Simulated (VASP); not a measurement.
Here is the system:

```
CELL_PARAMETERS angstrom
      0.00000     2.65582     2.65582
      2.65582     0.00000     2.65582
      2.65582     2.65582     0.00000
ATOMIC_POSITIONS crystal
  Co 0.00000 0.00000 0.00000
  Si 0.25000 0.25000 0.25000
  Si 0.75000 0.75000 0.75000
```

Calculation: r2SCAN meta-GGA, VASP's PBE PAW potentials (set 64) (plane waves; VASP). Numerical set-up: 480 eV cut-off, 14×14×14 Γ-centred mesh, first-order Methfessel-Paxton smearing of 0.10 eV, potentials Co Si.

Stress in GPa, positive for a compressed cell; the cube axes lie along x, y and z, and the ions stay on their sites.

```csv
strain,σxx,σyy,σzz
none,0.27,0.27,0.27
"εxx = +0.5 %, εyy = +0.5 %",-1.85,-1.85,-1.34
"εxx = -0.5 %, εyy = -0.5 %",2.50,2.50,1.96
"εxx = +1.0 %, εyy = +1.0 %",-3.86,-3.86,-2.86
"εxx = -1.0 %, εyy = -1.0 %",4.84,4.84,3.74
"εxx = -1.5 %, εyy = -1.5 %",7.31,7.31,5.61
"εxx = -2.0 %, εyy = -2.0 %",9.91,9.91,7.57
```

### Question
Fit C11 and C12 to these rows, and predict the stress for εxx = -2.5 %, εyy = -2.5 %.

### Answer
Least squares on Δσ_i = −C11 ε_i − C12 (ε_j + ε_k) over all components shown gives C11 = 289 GPa and C12 = 176 GPa, and so σxx, σyy, σzz = 11.90, 11.90, 9.09 GPa. The run gave 12.65, 12.65, 9.62 GPa; the difference holds the non-linear terms and numerical noise.

Left out are shears, moved atoms, failed runs and, from the fit, strains over 2.5 %.

The compound is CoSi2 in the fluorite structure. The run is not spin-polarised, so no magnetic state was tried. The electron count is odd and the run is not spin-polarised, which forces a metal.
